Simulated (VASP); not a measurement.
Level of theory: PBE GGA, VASP's PBE PAW potentials (set 64) (plane waves; VASP).

A VASP calculation is set up with these files.

File KPOINTS:
```
kpoints
0
G
8 8 8
```

INCAR:
```
EDIFF=1E-6   ! SCF stop (eV)
PSTRESS=300
ISMEAR=0
ENCUT=500   ! plane-wave cut-off (eV)
ISIF=3   ! ions, shape and volume
NSW=40
LCHARG=.FALSE.
LASPH=.TRUE.
PREC=Accurate
NELM=100   ! most electronic steps
LMAXMIX=4   ! l cut-off of mixed one-centre charges
ALGO=Normal   ! blocked Davidson
GGA=PE   ! PBE
LREAL=.FALSE.   ! projection in real space or not
IBRION=2
SIGMA=0.05   ! width (eV)
EDIFFG=-0.02   ! ionic stop
SYSTEM=TlBr
LWAVE=.FALSE.
```

**POSCAR**
```
TlBr
1
    3.4711807748    -0.0000000000     0.0000000000
   -0.0000000000     3.4711807748     0.0000000000
   -0.0000000000     0.0000000000     3.4711807748
Tl Br
1 1
Direct
  0.0000000000   0.0000000000   0.0000000000
  0.5000000000   0.5000000000   0.5000000000
```

POTCAR, in this order: Tl_d Br (PBE.64 set). Program: vasp_std.

What VASP printed:

File OUTCAR:
```
 ion  position               nearest neighbor table
   1  0.000  0.000  0.000-   2 3.01   2 3.01   2 3.01   2 3.01   2 3.01   2 3.01   2 3.01   2 3.01
  LATTYP: Found a simple cubic cell.
 ALAT       =     3.4711807748
 Subroutine PRICEL returns:
 Original cell was already a primitive cell.
 Subroutine GETGRP returns: Found 48 space group operations
The static configuration has the point symmetry O_h .
The dynamic configuration has the point symmetry O_h .
 Subroutine INISYM returns: Found 48 space group operations
 Subroutine IBZKPT returns following result:
 Found     35 irreducible k-points:

 Following reciprocal coordinates:
            Coordinates               Weight
  0.000000  0.000000  0.000000      1.000000
  0.125000  0.000000  0.000000      6.000000
  0.250000  0.000000  0.000000      6.000000
  0.375000  0.000000  0.000000      6.000000
  0.500000  0.000000  0.000000      3.000000
  0.125000  0.125000  0.000000     12.000000
  0.250000  0.125000  0.000000     24.000000
  0.375000  0.125000  0.000000     24.000000
  0.500000  0.125000  0.000000     12.000000
  0.250000  0.250000  0.000000     12.000000
  0.375000  0.250000  0.000000     24.000000
  0.500000  0.250000  0.000000     12.000000
  0.375000  0.375000  0.000000     12.000000
  0.500000  0.375000  0.000000     12.000000
  0.500000  0.500000  0.000000      3.000000
  0.125000  0.125000  0.125000      8.000000
  0.250000  0.125000  0.125000     24.000000
  0.375000  0.125000  0.125000     24.000000
  0.500000  0.125000  0.125000     12.000000
  0.250000  0.250000  0.125000     24.000000
  0.375000  0.250000  0.125000     48.000000
  0.500000  0.250000  0.125000     24.000000
  0.375000  0.375000  0.125000     24.000000
  0.500000  0.375000  0.125000     24.000000
  0.500000  0.500000  0.125000      6.000000
  0.250000  0.250000  0.250000      8.000000
  0.375000  0.250000  0.250000     24.000000
  0.500000  0.250000  0.250000     12.000000
  0.375000  0.375000  0.250000     24.000000
  0.500000  0.375000  0.250000     24.000000
  0.500000  0.500000  0.250000      6.000000
  0.375000  0.375000  0.375000      8.000000
  0.500000  0.375000  0.375000     12.000000
  0.500000  0.500000  0.375000      6.000000
  0.500000  0.500000  0.500000      1.000000
   k-points           NKPTS =     35   k-points in BZ     NKDIM =     35   number of bands    NBANDS=     14
   number of dos      NEDOS =    301   number of ions     NIONS =      2
   total plane-waves  NPLWV =  21952
   dimension x,y,z NGX =    28 NGY =   28 NGZ =   28
   dimension x,y,z NGXF=    56 NGYF=   56 NGZF=   56
   ions per type =               1   1
   PREC   = accura    normal or accurate (medium, high low for compatibility)
   ISTART =      0    job   : 0-new  1-cont  2-samecut
   ICHARG =      2    charge: 1-file 2-atom 10-const
   ISPIN  =      1    spin polarized calculation?
   LNONCOLLINEAR =      F non collinear calculations
   LSORBIT =      F    spin-orbit coupling
   INIWAV =      1    electr: 0-lowe 1-rand  2-diag
   ENCUT  =  500.0 eV  36.75 Ry    6.06 a.u.   6.33  6.33  6.33*2*pi/ulx,y,z
   NELM   =    100;   NELMIN=  2; NELMDL= -5     # of ELM steps
   EDIFF  = 0.1E-05   stopping-criterion for ELM
   LREAL  =      F    real-space projection
   NLSPLINE    = F    spline interpolate recip. space projectors
   LMAXMIX     =    4 max onsite mixed and CHGCAR
   VOSKOWN=      0    Vosko Wilk Nusair interpolation
   EDIFFG = -.2E-01   stopping-criterion for IOM
   NSW    =     40    number of steps for IOM
   NBLOCK =      1;   KBLOCK =     40    inner block; outer block
   IBRION =      2    ionic relax: 0-MD 1-quasi-New 2-CG
   NFREE  =      1    steps in history (QN), initial steepest desc. (CG)
...
```

File OSZICAR:
```
       N       E                     dE             d eps       ncg     rms          rms(c)
DAV:   1     0.100514283516E+03    0.10051E+03   -0.10430E+04  1036   0.128E+03
DAV:   2    -0.103311768379E+01   -0.10155E+03   -0.99130E+02  1214   0.262E+02
DAV:   3    -0.419419777526E+01   -0.31611E+01   -0.31568E+01  1112   0.421E+01
DAV:   4    -0.420925454602E+01   -0.15057E-01   -0.15056E-01  1166   0.336E+00
DAV:   5    -0.420938337767E+01   -0.12883E-03   -0.12883E-03  1112   0.296E-01    0.885E+00
DAV:   6    -0.410462537691E+01    0.10476E+00   -0.18416E-01  1028   0.332E+00    0.536E+00
DAV:   7    -0.409626342469E+01    0.83620E-02   -0.98665E-02  1076   0.209E+00    0.116E+00
DAV:   8    -0.409472958928E+01    0.15338E-02   -0.14670E-02  1064   0.105E+00    0.123E-01
DAV:   9    -0.409475966513E+01   -0.30076E-04   -0.75880E-04  1034   0.238E-01    0.560E-02
DAV:  10    -0.409477493316E+01   -0.15268E-04   -0.11587E-04  1160   0.933E-02    0.130E-02
DAV:  11    -0.409477339323E+01    0.15399E-05   -0.28835E-05  1028   0.505E-02    0.672E-03
DAV:  12    -0.409477326454E+01    0.12868E-06   -0.22262E-06   986   0.142E-02
   1 F= 0.37366801E+01 E0= 0.37366801E+01  d E =0.373668E+01
       N       E                     dE             d eps       ncg     rms          rms(c)
DAV:   1    -0.405157773087E+01    0.43196E-01   -0.13485E-01  1004   0.351E+00    0.471E-01
DAV:   2    -0.404564326529E+01    0.59345E-02   -0.10909E-02  1004   0.104E+00    0.190E-01
DAV:   3    -0.404465085276E+01    0.99241E-03   -0.35175E-03   998   0.570E-01    0.136E-01
DAV:   4    -0.404464664670E+01    0.42061E-05   -0.99736E-05  1022   0.857E-02    0.275E-02
DAV:   5    -0.404464641343E+01    0.23327E-06   -0.19562E-05  1040   0.483E-02    0.108E-02
DAV:   6    -0.404464661541E+01   -0.20198E-06   -0.99493E-07   598   0.824E-03
   2 F= 0.37368673E+01 E0= 0.37368673E+01  d E =0.187185E-03
       N       E                     dE             d eps       ncg     rms          rms(c)
DAV:   1    -0.407838402995E+01   -0.33738E-01   -0.51301E-02  1004   0.217E+00    0.291E-01
DAV:   2    -0.407613496452E+01    0.22491E-02   -0.41003E-03   992   0.632E-01    0.118E-01
DAV:   3    -0.407575056423E+01    0.38440E-03   -0.13455E-03   992   0.351E-01    0.856E-02
DAV:   4    -0.407574124537E+01    0.93189E-05   -0.37421E-05  1022   0.525E-02    0.173E-02
DAV:   5    -0.407573959708E+01    0.16483E-05   -0.81253E-06   998   0.308E-02    0.612E-03
DAV:   6    -0.407573942411E+01    0.17297E-06   -0.39773E-07   526   0.527E-03
   3 F= 0.37365737E+01 E0= 0.37365737E+01  d E =-.106464E-03
```

**OUTCAR**
```
------------------------ aborting loop because EDIFF is reached ----------------------------------------
  FORCE on cell =-STRESS in cart. coord.  units (eV):
  Direction    XX          YY          ZZ          XY          YZ          ZX
  --------------------------------------------------------------------------------------
  Total        7.8122840      7.8122840      7.8122840     -0.0000000      0.0000000     -0.0000000
  in kB      299.9988836    299.9988836    299.9988836     -0.0000000      0.0000000     -0.0000000
  external PRESSURE =      -0.0011164 kB  Pullay stress =     300.0000000 kB
  volume of cell :       41.72
      direct lattice vectors                 reciprocal lattice vectors
     3.468350578  0.000000000 -0.000000000     0.288321488  0.000000000 -0.000000000
    -0.000000000  3.468350578 -0.000000000    -0.000000000  0.288321488 -0.000000000
     0.000000000  0.000000000  3.468350578     0.000000000  0.000000000  0.288321488
  FREE ENERGIE OF THE ION-ELECTRON SYSTEM (eV)
  ---------------------------------------------------
  free  energy   TOTEN  =        -4.0757394241 eV

  energy  without entropy=       -4.0757394241  energy(sigma->0) =       -4.07573942
  enthalpy is  TOTEN    =         3.7365736638 eV   P V=        7.8123130879

 reached required accuracy - stopping structural energy minimisation
```
(Selected blocks of OUTCAR.)

### CONTCAR
```
TlBr
   1.00000000000000
     3.4683505781955888    0.0000000000000000   -0.0000000000000000
    -0.0000000000000000    3.4683505781955888   -0.0000000000000000
     0.0000000000000000    0.0000000000000000    3.4683505781955888
  Tl              Br
     1     1
Direct
     0.0000000000000000    0.0000000000000000    0.0000000000000000
     0.5000000000000000    0.5000000000000000    0.5000000000000000
```

The compound is TlBr in the CsCl type structure. This run relaxes it under an external pressure of 30 GPa. Symmetry was kept, so distortions that lower it aren't found.
